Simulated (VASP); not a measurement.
Method: r2SCAN meta-GGA, VASP's PBE PAW potentials (set 64) (plane waves; VASP 6.6.1).

Input for VASP

File KPOINTS:
```
Automatic mesh
0
Gamma
8 8 2
0 0 0
```

### INCAR
```
! general
SYSTEM  = SnS2
PREC    = Accurate
ENCUT   = 400
LREAL   = F
LASPH   = T   ! aspherical one-centre terms

! electronic loop
EDIFF   = 1E-7   ! SCF stop (eV)
NELM    = 100   ! most electronic steps
ALGO    = Normal   ! blocked Davidson
LMAXMIX = 4
LMIXTAU = T

! smearing
ISMEAR  = -5

! functional
METAGGA = R2SCAN

! ions
ISIF    = 2   ! forces and stress, cell fixed

! output
LWAVE   = F
LCHARG  = F
LORBIT  = 11   ! lm-projected
NEDOS   = 601   ! DOS grid

! other
LEFG    = T
```

### POSCAR
```
SnS2
1.0
  3.6753773486   0.0000000000   0.0000000000
 -1.8376886744   3.1829696721   0.0000000000
  0.0000000000   0.0000000000  12.3317078702
Sn S
2 4
Direct
  0.3333330000   0.6666670000   0.6250085527
  0.6666670000   0.3333330000   0.1250085527
  0.6666670000   0.3333330000   0.7434441892
  0.3333330000   0.6666670000   0.2434441892
  0.0000000000   0.0000000000   0.0065472581
  0.0000000000   0.0000000000   0.5065472581
```

### KPOINTS_OPT
```
k-points along high-symmetry lines
6
Line-mode
Reciprocal
  0.000000   0.000000   0.000000 ! GAMMA
  0.500000   0.000000   0.000000 ! M

  0.500000   0.000000   0.000000 ! M
  0.333333   0.333333   0.000000 ! K

  0.333333   0.333333   0.000000 ! K
  0.000000   0.000000   0.000000 ! GAMMA

  0.000000   0.000000   0.000000 ! GAMMA
  0.000000   0.000000   0.500000 ! A

  0.000000   0.000000   0.500000 ! A
  0.500000   0.000000   0.500000 ! L

  0.500000   0.000000   0.500000 ! L
  0.333333   0.333333   0.500000 ! H

  0.333333   0.333333   0.500000 ! H
  0.000000   0.000000   0.500000 ! A

  0.500000   0.000000   0.500000 ! L
  0.500000   0.000000   0.000000 ! M

  0.333333   0.333333   0.500000 ! H
  0.333333   0.333333   0.000000 ! K
```

POTCAR, in this order: Sn_d S (PBE.64 set). Program: vasp_std.

The run wrote:

### OSZICAR
```
       N       E                     dE             d eps       ncg     rms          rms(c)
DAV:   1     0.419558683411E+03    0.41956E+03   -0.21760E+04  1261   0.175E+03
DAV:   2    -0.236425800201E+02   -0.44320E+03   -0.43322E+03  1339   0.476E+02
DAV:   3    -0.910718583521E+02   -0.67429E+02   -0.66463E+02  1480   0.172E+02
DAV:   4    -0.944395477146E+02   -0.33677E+01   -0.33447E+01  1521   0.422E+01
DAV:   5    -0.945614263022E+02   -0.12188E+00   -0.12183E+00  1791   0.778E+00    0.128E+01
DAV:   6    -0.904707747037E+02    0.40907E+01   -0.36236E+00  1754   0.232E+01    0.103E+01
DAV:   7    -0.832147865114E+02    0.72560E+01   -0.16966E+00  1419   0.766E+00    0.120E+00
DAV:   8    -0.862064019706E+02   -0.29916E+01   -0.18870E+00  1289   0.895E+00    0.218E+00
DAV:   9    -0.846171700207E+02    0.15892E+01   -0.27045E-01  1401   0.368E+00    0.122E+00
DAV:  10    -0.841829015732E+02    0.43427E+00   -0.34217E-01  1373   0.366E+00    0.340E-01
DAV:  11    -0.840584881306E+02    0.12441E+00   -0.71865E-02  1254   0.197E+00    0.358E-01
DAV:  12    -0.843369222362E+02   -0.27843E+00   -0.69618E-02  1254   0.168E+00    0.262E-01
DAV:  13    -0.844502377816E+02   -0.11332E+00   -0.49117E-02  1450   0.160E+00    0.214E-01
DAV:  14    -0.844589535470E+02   -0.87158E-02   -0.15171E-02  1466   0.857E-01    0.122E-01
DAV:  15    -0.844514816192E+02    0.74719E-02   -0.14394E-02  1429   0.807E-01    0.990E-02
DAV:  16    -0.844559706582E+02   -0.44890E-02   -0.81697E-03  1324   0.688E-01    0.140E-01
DAV:  17    -0.844609516995E+02   -0.49810E-02   -0.66180E-03  1352   0.659E-01    0.134E-01
DAV:  18    -0.844610882832E+02   -0.13658E-03   -0.23999E-04  1605   0.101E-01    0.149E-01
DAV:  19    -0.844610081485E+02    0.80135E-04   -0.25534E-05  1481   0.319E-02    0.141E-01
DAV:  20    -0.844611415735E+02   -0.13342E-03   -0.11788E-04  1404   0.724E-02    0.221E-01
DAV:  21    -0.844610580113E+02    0.83562E-04   -0.41437E-04  1422   0.107E-01    0.652E-02
DAV:  22    -0.844611025495E+02   -0.44538E-04   -0.12493E-04  1542   0.561E-02    0.122E-01
DAV:  23    -0.844609179489E+02    0.18460E-03   -0.84306E-05  1483   0.545E-02    0.835E-02
DAV:  24    -0.844609769709E+02   -0.59022E-04   -0.18882E-05  1506   0.230E-02    0.504E-02
DAV:  25    -0.844610405173E+02   -0.63546E-04   -0.51819E-06  1480   0.147E-02    0.356E-02
DAV:  26    -0.844610236766E+02    0.16841E-04   -0.94814E-06  1380   0.208E-02    0.221E-02
DAV:  27    -0.844610433141E+02   -0.19638E-04   -0.23181E-06  1465   0.956E-03    0.127E-02
DAV:  28    -0.844610397533E+02    0.35608E-05   -0.77861E-07  1311   0.737E-03    0.728E-03
DAV:  29    -0.844610460744E+02   -0.63212E-05   -0.39174E-07  1304   0.486E-03    0.363E-03
DAV:  30    -0.844610492990E+02   -0.32245E-05   -0.37160E-07  1201   0.444E-03    0.130E-03
DAV:  31    -0.844610561539E+02   -0.68550E-05   -0.23571E-07  1076   0.309E-03    0.578E-04
DAV:  32    -0.844610562638E+02   -0.10991E-06   -0.26741E-08   809   0.141E-03    0.325E-04
DAV:  33    -0.844610574272E+02   -0.11634E-05   -0.18676E-08   767   0.960E-04    0.263E-04
DAV:  34    -0.844610580544E+02   -0.62721E-06   -0.58410E-09   767   0.661E-04    0.717E-05
DAV:  35    -0.844610577702E+02    0.28423E-06   -0.15978E-09   767   0.306E-04    0.108E-04
DAV:  36    -0.844610579874E+02   -0.21725E-06   -0.44324E-10   753   0.187E-04    0.758E-05
DAV:  37    -0.844610577192E+02    0.26822E-06   -0.35450E-10   732   0.138E-04    0.119E-04
DAV:  38    -0.844610577912E+02   -0.71957E-07   -0.25999E-10   704   0.101E-04
   1 F= -.84461058E+02 E0= -.84461058E+02  d E =0.000000E+00
       N       E                     dE             ncg
       N       E                     dE             ncg
       N       E                     dE             ncg
```

OUTCAR:
```
------------------------ aborting loop because EDIFF is reached ----------------------------------------
  FORCE on cell =-STRESS in cart. coord.  units (eV):
  Direction    XX          YY          ZZ          XY          YZ          ZX
  --------------------------------------------------------------------------------------
  Total       -0.0389845     -0.0389845      0.1310002      0.0000000      0.0000000      0.0000000
  in kB       -0.4329568     -0.4329567      1.4548721      0.0000000      0.0000000      0.0000000
  external PRESSURE =       0.1963195 kB  Pullay stress =       0.0000000 kB
  volume of cell :      144.26
      direct lattice vectors                 reciprocal lattice vectors
     3.675377349  0.000000000  0.000000000     0.272080906  0.157086008  0.000000000
    -1.837688674  3.182969672  0.000000000     0.000000000  0.314172016  0.000000000
     0.000000000  0.000000000 12.331707870     0.000000000  0.000000000  0.081091769
 POSITION                                       TOTAL-FORCE (eV/Angst)
 -----------------------------------------------------------------------------------
     -0.00000      2.12198      7.70742         0.000000      0.000000      0.000234
      1.83769      1.06099      1.54157         0.000000     -0.000000      0.000234
      1.83769      1.06099      9.16794        -0.000000     -0.000000     -0.009481
     -0.00000      2.12198      3.00208         0.000000      0.000000     -0.009481
      0.00000      0.00000      0.08074        -0.000000     -0.000000      0.009247
      0.00000      0.00000      6.24659        -0.000000      0.000000      0.009247
 -----------------------------------------------------------------------------------
    total drift:                                0.000289     -0.000166     -0.000265
  FREE ENERGIE OF THE ION-ELECTRON SYSTEM (eV)
  ---------------------------------------------------
  free  energy   TOTEN  =       -84.4610577912 eV

  energy  without entropy=      -84.4610577912  energy(sigma->0) =      -84.46105779

 total charge

# of ion       s       p       d       tot
------------------------------------------
    1        0.978   1.066  10.151  12.194
    2        0.978   1.066  10.151  12.194
    3        1.351   2.363   0.000   3.715
    4        1.351   2.363   0.000   3.715
    5        1.351   2.363   0.000   3.715
    6        1.351   2.363   0.000   3.715
--------------------------------------------------
tot          7.360  11.585  20.301  39.246
```
(Selected blocks of OUTCAR.)

The structure comes from a computed database's SnS2 entry (P6_3mc); how it stands against other phases isn't given here. It was relaxed first.
